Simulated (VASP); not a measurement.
Band gaps of BaAlSiH (space group P3m1) from VASP (PAW), without and with spin-orbit coupling. Semilocal levels are at their own relaxed cell, hybrids and mBJ at PBE's; 0.00 means no gap at that level.

The cell of the r2SCAN run:

```yaml
crystal:
  lattice:
    - [4.32542, 0.00000, 0.00000]
    - [-2.16271, 3.74592, 0.00000]
    - [0.00000, 0.00000, 5.25866]
  atoms:
    - { symbol: Ba, position: [0.00000, 0.00000, 0.00123] }
    - { symbol: Al, position: [0.66667, 0.33333, 0.46396] }
    - { symbol: Si, position: [0.33333, 0.66667, 0.54129] }
    - { symbol: H, position: [0.66667, 0.33333, 0.13642] }
```

```tsv
level	gap without SOC (eV)	gap with SOC (eV)	shift (eV)
r2SCAN	0.97	[?]	[?]
```

### Question
Complete the blanks.

### Answer

- r2SCAN, gap with SOC (eV): 0.97
- r2SCAN, shift (eV): 0.00 (no change at this rounding)

Only levels that ran to the end are used. Left out are those held back, those with too coarse a band path, GW runs whose mesh misses a band edge, hybrids' fits of cells that aren't cubic and levels without matching references; a question may draw on a part of the rest.

The structure comes from a computed database's BaAlSiH entry (P3m1); how it stands against other phases isn't given here. It was relaxed first. Symmetry was kept, so distortions that lower it aren't found.
